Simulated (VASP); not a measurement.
A run of VASP 6.6.1 is set up as follows.

INCAR

```
SYSTEM = SiGe2N4
PREC = Accurate
ENCUT = 520
EDIFF = 1E-6
ISMEAR = 0
SIGMA = 0.1
LREAL = .False.
LASPH = .True.
NELM = 100
ALGO = Normal
ISIF = 2
LWAVE = .False.
LCHARG = .False.
GGA = PE
NBANDS = 35
```

KPOINTS

```
regular mesh
0
Gamma
  4 4 4
  0 0 0
```

POSCAR

```
SiGe2N4
1.0
   -3.0674338300      3.0674338300      2.4424576300
    3.0674338300     -3.0674338300      2.4424576300
    3.0674338300      3.0674338300     -2.4424576300
Si Ge N
1 2 4
Direct
    0.0000000000      0.0000000000      0.0000000000
    0.7500000000      0.2500000000      0.5000000000
    0.2500000000      0.7500000000      0.5000000000
    0.3058171300      0.3058171300      0.6116342500
    0.6941828700      0.6941828700      0.3883657500
    0.3058171300      0.6941828700      0.0000000000
    0.6941828700      0.3058171300      0.0000000000
```

Potentials or basis: VASP PAW PBE potentials, release 64 (Si, Ge_d, N).

Run with:

```console
$ cat potpaw_PBE.64/Si/POTCAR potpaw_PBE.64/Ge_d/POTCAR potpaw_PBE.64/N/POTCAR > POTCAR
$ mpirun -np 1 vasp_std > vasp.out
```

(1) Estimate the band gap on the k mesh.

(2) Predict the pressure.

(3) Estimate the largest force.

Answers

(1) none (metal or under the smearing width).

(2) -11.9 GPa.

(3) 0.747 eV/Å.

Caveat: the k mesh is coarse (spacing up to 0.41 Å⁻¹), so the values aren't converged.

Timing: the PBE single point behind this (7 atoms in its input) took 67 s on one MPI rank of AMD EPYC 7R13 (Zen 3). The host was shared with other jobs.
